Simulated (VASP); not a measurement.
Calculation: PBE GGA, VASP's PBE PAW potentials (set 64) (plane waves; VASP).

VASP input:

### KPOINTS
```
Automatic mesh
0
Gamma
6 6 4
0 0 0
```

File POSCAR:
```
MoC
1.0
  3.9638470000   0.0000000000   0.0000000000
 -1.9819230000   3.4327920000   0.0000000000
  0.0000000000   0.0000000000   5.5246320000
Mo C
2 2
Direct
  0.0000000000   0.0000000000   0.0000000000
  0.0000000000   0.0000000000   0.5000000000
  0.3333330000   0.6666670000   0.2500000000
  0.6666670000   0.3333330000   0.7500000000
```

INCAR:
```
ALGO  =  Normal
EDIFF  =  1E-5
ENCUT  =  520
GGA  =  PE
ISIF  =  2
ISMEAR  =  0
LASPH  =  T
LCHARG  =  F
LMAXMIX  =  4
LREAL  =  F
LWAVE  =  F
NELM  =  100
PREC  =  Accurate
SIGMA  =  0.05
SYSTEM  =  MoC
```

POTCAR, in this order: Mo_sv C (PBE.64 set). Program: vasp_std.

**Question.** Estimate the energy per atom (σ→0), pressure, band gap (on the k-mesh).

**Answer.** 
The energy per atom (σ→0) is -7.651 eV/atom, the band gap (on the k-mesh) is none (metal, semimetal or under 0.01 eV) and the pressure is -44.73 GPa.

File OSZICAR:
```
...
DAV:   8    -0.306414995493E+02    0.66060E-01   -0.89777E-01  1104   0.537E+00    0.159E+00
DAV:   9    -0.306098937897E+02    0.31606E-01   -0.18867E-01  1094   0.251E+00    0.630E-01
DAV:  10    -0.306105284694E+02   -0.63468E-03   -0.23689E-02  1312   0.993E-01    0.196E-01
DAV:  11    -0.306102115430E+02    0.31693E-03   -0.46878E-03  1244   0.306E-01    0.494E-02
DAV:  12    -0.306102524722E+02   -0.40929E-04   -0.67951E-04  1118   0.904E-02    0.454E-02
DAV:  13    -0.306102155769E+02    0.36895E-04   -0.23667E-04  1104   0.692E-02    0.300E-03
DAV:  14    -0.306102164142E+02   -0.83730E-06   -0.42496E-06   666   0.143E-02
   1 F= -.30610216E+02 E0= -.30603409E+02  d E =-.136145E-01
```

The structure was generated: MoC was put into the NiAs type (P6_3/mmc), which need not be its known phase. The cell is a guess, not a relaxed one, and is strongly stretched: its Mo–C distance of 2.67 Å is far longer than the bonds in real molybdenum carbides. The large negative pressure (tension) and the energy belong to this stretched cell, not to MoC at equilibrium. The run was not spin-polarized, so magnetic states were not tried. The k-mesh is coarse (spacing up to 0.31 per Å, 2π included), so the numbers may not be converged in it. The run is one of a series of settings (EDIFF = 1E-5 against the base run), some of them coarse on purpose.
